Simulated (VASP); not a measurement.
All values below come from revTPSS meta-GGA, VASP's PBE PAW potentials (set 64) (plane waves; VASP).

VASP ran on this input.

**INCAR**
```
SYSTEM = SrTe
PREC = Accurate; ENCUT = 520; LREAL = F
LASPH = T
EDIFF = 1E-7; NELM = 100; ALGO = Normal
LMAXMIX = 4; LMIXTAU = T
ISMEAR = 0; SIGMA = 0.05
METAGGA = RTPSS
ISIF = 2
LWAVE = F; LCHARG = F
```

### KPOINTS
```
kpoints
0
Gamma
  7 7 7
```

### POSCAR
```
SrTe
6.8271810
  0.0000000000   0.5000000087   0.5000000087
  0.5000000087   0.0000000000   0.5000000087
  0.5000000087   0.5000000087   0.0000000000
Sr Te
1 1
direct
  0.0000000000   0.0000000000   0.0000000000
  0.5000000000   0.5000000000   0.5000000000
```

POTCAR, in this order: Sr_sv Te (PBE.64 set). Program: vasp_std.

What VASP printed:

**OUTCAR**
```
 ion  position               nearest neighbor table
   1  0.000  0.000  0.000-   2 3.41   2 3.41   2 3.41   2 3.41   2 3.41   2 3.41
   2  0.500  0.500  0.500-   1 3.41   1 3.41   1 3.41   1 3.41   1 3.41   1 3.41
  LATTYP: Found a face centered cubic cell.
 ALAT       =     6.8271811182
 Subroutine PRICEL returns:
 Original cell was already a primitive cell.
 Subroutine GETGRP returns: Found 48 space group operations
The static configuration has the point symmetry O_h .
The dynamic configuration has the point symmetry O_h .
 Subroutine INISYM returns: Found 48 space group operations
 Subroutine IBZKPT returns following result:
 Found     20 irreducible k-points:

 Following reciprocal coordinates:
            Coordinates               Weight
  0.000000  0.000000  0.000000      1.000000
  0.142857  0.000000  0.000000      8.000000
  0.285714  0.000000  0.000000      8.000000
  0.428571  0.000000  0.000000      8.000000
  0.142857  0.142857  0.000000      6.000000
  0.285714  0.142857  0.000000     24.000000
  0.428571  0.142857  0.000000     24.000000
 -0.428571  0.142857  0.000000     24.000000
 -0.285714  0.142857  0.000000     24.000000
 -0.142857  0.142857  0.000000     12.000000
  0.285714  0.285714  0.000000      6.000000
  0.428571  0.285714  0.000000     24.000000
 -0.428571  0.285714  0.000000     24.000000
 -0.285714  0.285714  0.000000     12.000000
  0.428571  0.428571  0.000000      6.000000
 -0.428571  0.428571  0.000000     12.000000
  0.428571  0.285714  0.142857     24.000000
 -0.428571  0.285714  0.142857     48.000000
 -0.428571  0.428571  0.142857     24.000000
 -0.285714  0.428571  0.142857     24.000000
   k-points           NKPTS =     20   k-points in BZ     NKDIM =     20   number of bands    NBANDS=     12
   number of dos      NEDOS =    301   number of ions     NIONS =      2
   total plane-waves  NPLWV =  46656
   dimension x,y,z NGX =    36 NGY =   36 NGZ =   36
   dimension x,y,z NGXF=    72 NGYF=   72 NGZF=   72
   ions per type =               1   1
   PREC   = accura    normal or accurate (medium, high low for compatibility)
   ISTART =      0    job   : 0-new  1-cont  2-samecut
   ICHARG =      2    charge: 1-file 2-atom 10-const
   ISPIN  =      1    spin polarized calculation?
   LNONCOLLINEAR =      F non collinear calculations
   LSORBIT =      F    spin-orbit coupling
   INIWAV =      1    electr: 0-lowe 1-rand  2-diag
   ENCUT  =  520.0 eV  38.22 Ry    6.18 a.u.   8.98  8.98  8.98*2*pi/ulx,y,z
   NELM   =    100;   NELMIN=  2; NELMDL= -5     # of ELM steps
   EDIFF  = 0.1E-06   stopping-criterion for ELM
   LREAL  =      F    real-space projection
   NLSPLINE    = F    spline interpolate recip. space projectors
   LMAXMIX     =    4 max onsite mixed and CHGCAR
   VOSKOWN=      0    Vosko Wilk Nusair interpolation
   EDIFFG = 0.1E-05   stopping-criterion for IOM
   NSW    =      0    number of steps for IOM
   NBLOCK =      1;   KBLOCK =      1    inner block; outer block
   IBRION =     -1    ionic relax: 0-MD 1-quasi-New 2-CG
   NFREE  =      0    steps in history (QN), initial steepest desc. (CG)
   ISIF   =      2    stress and relaxation
   ISYM   =      2    0-nonsym 1-usesym 2-fastsym
   TEIN   =    0.0    initial temperature
   TEBEG  =    0.0;   TEEND  =   0.0 temperature during run
   SMASS  =  -3.00    Nose mass-parameter (am)
   PSTRESS=    0.0 pullay stress
   NELECT =      16.0000    total number of electrons
   EFERMI =   0.00;   METHOD = LEGACY
   ISMEAR =     0;   SIGMA  =   0.05  broadening in eV -4-tet -1-fermi 0-gaus
   IALGO  =     38    algorithm
   LDIAG  =      T    sub-space diagonalisation (order eigenvalues)
   IMIX   =      4    mixing-type and parameters
     AMIX     =   0.40;   BMIX     =  1.00
     AMIX_MAG =   1.60;   BMIX_MAG =  1.00
...
```

### OSZICAR
```
       N       E                     dE             d eps       ncg     rms          rms(c)
DAV:   1     0.145398176559E+03    0.14540E+03   -0.70565E+03   480   0.125E+03
DAV:   2     0.432449088384E+02   -0.10215E+03   -0.93853E+02   644   0.342E+02
DAV:   3     0.352067667788E+02   -0.80381E+01   -0.79554E+01   652   0.824E+01
DAV:   4     0.349277591927E+02   -0.27901E+00   -0.27851E+00   720   0.188E+01
DAV:   5     0.349178520650E+02   -0.99071E-02   -0.99059E-02   692   0.260E+00    0.948E+01
DAV:   6     0.213823504925E+02   -0.13536E+02   -0.41459E+01   540   0.738E+01    0.215E+01
DAV:   7     0.206080865100E+02   -0.77426E+00   -0.24188E+00   784   0.164E+01    0.182E+01
DAV:   8     0.206346933938E+02    0.26607E-01   -0.69501E-02   568   0.317E+00    0.112E+01
DAV:   9     0.206513171525E+02    0.16624E-01   -0.42703E-01   504   0.662E+00    0.202E+00
DAV:  10     0.206771849640E+02    0.25868E-01   -0.70918E-02   500   0.309E+00    0.186E+00
DAV:  11     0.206800230997E+02    0.28381E-02   -0.20445E-02   512   0.186E+00    0.269E+00
DAV:  12     0.205945057144E+02   -0.85517E-01   -0.55947E-02   492   0.279E+00    0.625E-01
DAV:  13     0.205942733488E+02   -0.23237E-03   -0.12229E-03   752   0.406E-01    0.497E-01
DAV:  14     0.205941579763E+02   -0.11537E-03   -0.18866E-03   648   0.410E-01    0.896E-02
DAV:  15     0.205939198070E+02   -0.23817E-03   -0.36808E-04   584   0.240E-01    0.725E-02
DAV:  16     0.205938372613E+02   -0.82546E-04   -0.65685E-05   624   0.104E-01    0.641E-02
DAV:  17     0.205938879890E+02    0.50728E-04   -0.77888E-05   548   0.102E-01    0.852E-03
DAV:  18     0.205938222834E+02   -0.65706E-04   -0.41199E-05   536   0.869E-02    0.876E-03
DAV:  19     0.205938199057E+02   -0.23777E-05   -0.51115E-06   596   0.278E-02    0.770E-03
DAV:  20     0.205938189452E+02   -0.96043E-06   -0.73734E-07   604   0.101E-02    0.374E-03
DAV:  21     0.205938194701E+02    0.52481E-06   -0.29907E-07   568   0.715E-03    0.280E-03
DAV:  22     0.205938188267E+02   -0.64338E-06   -0.41606E-07   528   0.888E-03    0.162E-03
DAV:  23     0.205938188102E+02   -0.16453E-07   -0.24121E-08   368   0.184E-03
   1 F= 0.20593819E+02 E0= 0.20593819E+02  d E =-.245684E-20
```

File OUTCAR:
```
------------------------ aborting loop because EDIFF is reached ----------------------------------------
  FORCE on cell =-STRESS in cart. coord.  units (eV):
  Direction    XX          YY          ZZ          XY          YZ          ZX
  --------------------------------------------------------------------------------------
  Total       -0.8571154     -0.8571154     -0.8571154     -0.0000000     -0.0000000      0.0000000
  in kB      -17.2617816    -17.2617816    -17.2617816     -0.0000000     -0.0000000      0.0000000
  external PRESSURE =     -17.2617816 kB  Pullay stress =       0.0000000 kB
  volume of cell :       79.55
      direct lattice vectors                 reciprocal lattice vectors
     0.000000000  3.413590559  3.413590559    -0.146473337  0.146473337  0.146473337
     3.413590559  0.000000000  3.413590559     0.146473337 -0.146473337  0.146473337
     3.413590559  3.413590559  0.000000000     0.146473337  0.146473337 -0.146473337
 POSITION                                       TOTAL-FORCE (eV/Angst)
 -----------------------------------------------------------------------------------
      0.00000      0.00000      0.00000        -0.000000      0.000000     -0.000000
      3.41359      3.41359      3.41359         0.000000     -0.000000      0.000000
 -----------------------------------------------------------------------------------
    total drift:                                0.000000      0.000000      0.000000
  FREE ENERGIE OF THE ION-ELECTRON SYSTEM (eV)
  ---------------------------------------------------
  free  energy   TOTEN  =        20.5938188102 eV

  energy  without entropy=       20.5938188102  energy(sigma->0) =       20.59381881
```
(Selected blocks of OUTCAR.)

The compound is SrTe in the rock salt structure. This cell is one point of a volume scan, at 1.06 of the reference volume.
